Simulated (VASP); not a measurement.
```xyz
4
Lattice="1.7399 -3.0136 0.0000 1.7399 3.0136 0.0000 0.0000 0.0000 5.2488" Properties=species:S:1:pos:R:3 pbc="T T T"
Mn     0.0000     0.0000     2.6244
Mn     0.0000     0.0000     0.0000
As     1.7399     1.0045     1.3122
As     1.7399    -1.0045     3.9366
```
Starting moments (μB, in the order of the record's atoms Mn Mn As As): 1.8 1.8 -0.1 -0.1.

Method: LDA (Ceperley-Alder, Perdew-Zunger), VASP's LDA PAW potentials (set 64) (plane waves; VASP 6.6.1). Run with 400 eV cut-off, Gaussian smearing of 0.050 eV, potentials Mn_pv As.

### Question
Give the spin-up energies of bands 10 to 23 at the high-symmetry points, in eV from the Fermi level.

### Answer

```csv
band,Γ,M,K,A,L,H
10,-4.45,-4.54,-5.64,-4.01,-6.86,-6.15
11,-4.45,-4.35,-5.64,-3.52,-3.65,-5.11
12,-3.36,-4.34,-4.04,-3.52,-3.65,-5.11
13,-2.49,-3.82,-4.04,-3.52,-3.46,-3.57
14,-2.49,-3.47,-2.82,-3.52,-3.46,-3.57
15,-2.08,-2.31,-2.17,-1.87,-1.99,-1.80
16,-2.08,-1.48,-1.36,-1.87,-1.99,-1.80
17,-0.81,-1.29,-1.36,-1.87,-1.30,-1.48
18,-0.81,-1.27,-1.04,-1.87,-1.30,-1.48
19,1.01,-1.23,-1.04,-0.07,-1.00,-0.46
20,1.01,-0.84,-0.75,-0.07,-1.00,-0.46
21,1.02,-0.60,0.45,3.26,1.34,-0.41
22,2.28,1.01,0.45,3.26,1.34,-0.41
23,4.38,2.59,1.60,3.26,2.85,4.16
```

### Question
Give the spin-down energies of bands 10 to 23 at the high-symmetry points, in eV from the Fermi level.

### Answer

```csv
band,Γ,M,K,A,L,H
10,-3.75,-4.24,-5.25,-3.50,-6.65,-5.91
11,-3.75,-3.92,-5.25,-2.71,-3.03,-4.88
12,-2.23,-3.70,-3.58,-2.71,-3.03,-4.88
13,-1.13,-3.61,-3.58,-2.71,-2.83,-2.83
14,-1.13,-2.41,-2.68,-2.71,-2.83,-2.83
15,-0.71,-2.20,-0.94,-0.42,-0.81,-0.32
16,-0.71,0.14,0.12,-0.42,-0.81,-0.32
17,0.76,0.15,0.12,-0.42,0.34,-0.16
18,0.76,0.16,0.49,-0.42,0.34,-0.16
19,1.08,0.20,0.49,0.76,0.49,0.91
20,1.08,0.85,0.57,0.76,0.49,0.91
21,2.29,0.93,1.65,3.91,2.19,1.13
22,2.53,2.25,1.65,3.91,2.19,1.13
23,4.45,3.74,2.67,3.91,3.75,4.85
```

It has no gap at this level: it comes out as a metal or semimetal.

The compound is MnAs in the NiAs type structure. It was relaxed first, which changed the volume by -19 %.
